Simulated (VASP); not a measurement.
All values below come from LDA (Ceperley-Alder, Perdew-Zunger), VASP's LDA PAW potentials (set 64) (plane waves; VASP).

The input files of a VASP run:

INCAR:
```
SYSTEM = Na2PdC2
PREC = Accurate
ENCUT = 400
EDIFF = 1E-6
NELM = 100
ALGO = Normal
LREAL = .FALSE.
LASPH = .TRUE.
ISMEAR = 0
SIGMA = 0.01
LMAXMIX = 4
LWAVE = .FALSE.
LCHARG = .FALSE.
ISIF = 2
```

POSCAR:
```
Na2PdC2
1
    4.4466750000     0.0000000000     0.0000000000
   -2.2233370000     3.8509330000     0.0000000000
    0.0000000000     0.0000000000     5.2063960000
Na Pd C
2 1 2
Direct
  0.3333330000   0.6666670000   0.7201000000
  0.6666670000   0.3333330000   0.2799000000
  0.0000000000   0.0000000000   0.0000000000
  0.0000000000   0.0000000000   0.6200800000
  0.0000000000   0.0000000000   0.3799200000
```

### KPOINTS
```
K-points
0
Gamma
 7 7 5
0 0 0
```

POTCAR, in this order: Na_pv Pd C (LDA.64 set). Program: vasp_std.

Output

OSZICAR:
```
       N       E                     dE             d eps       ncg     rms          rms(c)
DAV:   1     0.240080961769E+03    0.24008E+03   -0.13954E+04  1288   0.138E+03
DAV:   2    -0.109582685321E+02   -0.25104E+03   -0.23876E+03  1380   0.378E+02
DAV:   3    -0.324165074038E+02   -0.21458E+02   -0.20937E+02  1584   0.118E+02
DAV:   4    -0.331051704097E+02   -0.68866E+00   -0.68200E+00  1636   0.212E+01
DAV:   5    -0.331286906967E+02   -0.23520E-01   -0.23491E-01  1516   0.349E+00    0.142E+01
DAV:   6    -0.295710157900E+02    0.35577E+01   -0.10995E+01  1420   0.236E+01    0.571E+00
DAV:   7    -0.292313290769E+02    0.33969E+00   -0.36101E+00  1452   0.140E+01    0.378E+00
DAV:   8    -0.291625421340E+02    0.68787E-01   -0.22721E-01  1456   0.412E+00    0.162E+00
DAV:   9    -0.291442212429E+02    0.18321E-01   -0.48211E-02  1548   0.163E+00    0.240E-01
DAV:  10    -0.291439344753E+02    0.28677E-03   -0.27785E-03  1456   0.460E-01    0.133E-01
DAV:  11    -0.291439860517E+02   -0.51576E-04   -0.48875E-04  1480   0.201E-01    0.370E-02
DAV:  12    -0.291439880010E+02   -0.19493E-05   -0.27618E-05  1532   0.426E-02    0.144E-02
DAV:  13    -0.291439880724E+02   -0.71362E-07   -0.52719E-06  1424   0.217E-02
   1 F= -.29143988E+02 E0= -.29143988E+02  d E =-.168072E-11
```

File OUTCAR:
```
------------------------ aborting loop because EDIFF is reached ----------------------------------------
  FORCE on cell =-STRESS in cart. coord.  units (eV):
  Direction    XX          YY          ZZ          XY          YZ          ZX
  --------------------------------------------------------------------------------------
  Total       -1.3504109     -1.3504105     -0.9493960     -0.0000002      0.0000000      0.0000000
  in kB      -24.2682217    -24.2682153    -17.0615872     -0.0000032      0.0000000      0.0000000
  external PRESSURE =     -21.8660081 kB  Pullay stress =       0.0000000 kB
  volume of cell :       89.15
      direct lattice vectors                 reciprocal lattice vectors
     4.446675000  0.000000000  0.000000000     0.224887135  0.129838636  0.000000000
    -2.223337000  3.850933000  0.000000000     0.000000000  0.259677330  0.000000000
     0.000000000  0.000000000  5.206396000     0.000000000  0.000000000  0.192071444
  FREE ENERGIE OF THE ION-ELECTRON SYSTEM (eV)
  ---------------------------------------------------
  free  energy   TOTEN  =       -29.1439880724 eV

  energy  without entropy=      -29.1439880724  energy(sigma->0) =      -29.14398807
```
(Selected blocks of OUTCAR.)

At this cut-off the stress carries a Pulay error, which pulls relaxed volumes low.

The structure comes from a computed database's Na2PdC2 entry (P-3m1); how it stands against other phases isn't given here. The cell was not relaxed at this level. The run is one of a series of settings (GGA removed, POTCAR Na_pv Pd C (LDA.64 set) against the base run), some of them coarse on purpose.
